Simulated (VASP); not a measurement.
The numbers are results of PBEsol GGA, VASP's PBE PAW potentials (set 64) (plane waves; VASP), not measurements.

A VASP calculation is set up with these files.

File KPOINTS:
```
Automatic mesh
0
Gamma
5 5 3
0 0 0
```

INCAR:
```
SYSTEM = PbI2
PREC = Accurate
ENCUT = 530
EDIFF = 1E-7
NELM = 100
ALGO = Normal
LREAL = .FALSE.
LASPH = .TRUE.
ISMEAR = 0
SIGMA = 0.05
GGA = PS
LMAXMIX = 4
LWAVE = .FALSE.
LCHARG = .FALSE.
IBRION = 6
ISIF = 3
NFREE = 2
POTIM = 0.015
NSW = 1
```

**POSCAR**
```
PbI2
1
    2.2693819954    -3.9306850743     0.0000000000
    2.2693819954     3.9306850743    -0.0000000000
    0.0000000000     0.0000000000     7.0320760500
Pb I
1 2
Direct
  0.0000000000   0.0000000000   0.0000000000
  0.3333330000   0.6666670000   0.2655665747
  0.6666670000   0.3333330000   0.7344334253
```

POTCAR, in this order: Pb_d I (PBE.64 set). Program: vasp_std.

Output

### OUTCAR
```
 ion  position               nearest neighbor table
   1  0.000  0.000  0.000-   2 3.22   3 3.22   3 3.22   2 3.22   3 3.22   2 3.22
   2  0.333  0.667  0.266-   1 3.22   1 3.22   1 3.22
   3  0.667  0.333  0.734-   1 3.22   1 3.22   1 3.22
  LATTYP: Found a hexagonal cell.
 ALAT       =     4.5387641263
 C/A-ratio  =     1.5493371883
 Subroutine PRICEL returns:
 Original cell was already a primitive cell.
 Subroutine GETGRP returns: Found 12 space group operations
The static configuration has the point symmetry D_3d.
The dynamic configuration has the point symmetry D_3d.
 Subroutine INISYM returns: Found 12 space group operations
 Subroutine IBZKPT returns following result:
 Found     12 irreducible k-points:

 Following reciprocal coordinates:
            Coordinates               Weight
  0.000000  0.000000  0.000000      1.000000
  0.200000  0.000000  0.000000      6.000000
  0.400000  0.000000  0.000000      6.000000
  0.200000  0.200000  0.000000      6.000000
  0.400000  0.200000  0.000000      6.000000
  0.000000  0.000000  0.333333      2.000000
  0.200000  0.000000  0.333333      6.000000
  0.000000  0.200000  0.333333      6.000000
  0.400000  0.000000  0.333333      6.000000
  0.000000  0.400000  0.333333      6.000000
  0.200000  0.200000  0.333333     12.000000
  0.400000  0.200000  0.333333     12.000000
 Subroutine IBZKPT_HF returns following result:
   k-points           NKPTS =     12   k-points in BZ     NKDIM =     12   number of bands    NBANDS=     18
   number of dos      NEDOS =    301   number of ions     NIONS =      3
   total plane-waves  NPLWV =  69984
   dimension x,y,z NGX =    36 NGY =   36 NGZ =   54
   dimension x,y,z NGXF=    72 NGYF=   72 NGZF=  108
   ions per type =               1   2
   PREC   = accura    normal or accurate (medium, high low for compatibility)
   ISTART =      0    job   : 0-new  1-cont  2-samecut
   ICHARG =      2    charge: 1-file 2-atom 10-const
   ISPIN  =      1    spin polarized calculation?
   LNONCOLLINEAR =      F non collinear calculations
   LSORBIT =      F    spin-orbit coupling
   INIWAV =      1    electr: 0-lowe 1-rand  2-diag
   ENCUT  =  530.0 eV  38.95 Ry    6.24 a.u.   8.52  8.52 13.20*2*pi/ulx,y,z
   NELM   =    100;   NELMIN=  2; NELMDL= -5     # of ELM steps
   EDIFF  = 0.1E-06   stopping-criterion for ELM
   LREAL  =      F    real-space projection
   NLSPLINE    = F    spline interpolate recip. space projectors
   LMAXMIX     =    4 max onsite mixed and CHGCAR
   VOSKOWN=      0    Vosko Wilk Nusair interpolation
   EDIFFG = 0.1E-05   stopping-criterion for IOM
   NSW    =     73    number of steps for IOM
   NBLOCK =      1;   KBLOCK =     73    inner block; outer block
   IBRION =      6    ionic relax: 0-MD 1-quasi-New 2-CG
   NFREE  =      2    steps in history (QN), initial steepest desc. (CG)
   ISIF   =      3    stress and relaxation
   ISYM   =      2    0-nonsym 1-usesym 2-fastsym
   TEIN   =    0.0    initial temperature
   TEBEG  =    0.0;   TEEND  =   0.0 temperature during run
   SMASS  =  -3.00    Nose mass-parameter (am)
   PSTRESS=    0.0 pullay stress
   NELECT =      28.0000    total number of electrons
   EFERMI =   0.00;   METHOD = LEGACY
   ISMEAR =     0;   SIGMA  =   0.05  broadening in eV -4-tet -1-fermi 0-gaus
   IALGO  =     38    algorithm
   LDIAG  =      T    sub-space diagonalisation (order eigenvalues)
   IMIX   =      4    mixing-type and parameters
     AMIX     =   0.40;   BMIX     =  1.00
     AMIX_MAG =   1.60;   BMIX_MAG =  1.00
     AMIN     =   0.10
   GGA     = PS    functional components
   VOSKOWN =     0    Vosko Wilk Nusair interpolation
   LHFCALC =     F    Hartree Fock is set to
   LHFONE  =     F    Hartree Fock one center treatment
...
```

VASP stops with an error: RE_READ_KPOINTS: the new IBZ does not contain all k-points of the original IBZ. ... try setting KBLOWUP=.FALSE. ... as a last resort: switch off symmetry ----> I REFUSE TO CONTINUE WITH THIS SICK JOB ... BYE!!! <----

Without a dispersion term in the relaxation, distances and binding between the weakly bound layers, chains or molecules are unreliable, and so is what depends on them.

The compound is PbI2 in the 1T layered structure. It was relaxed first.
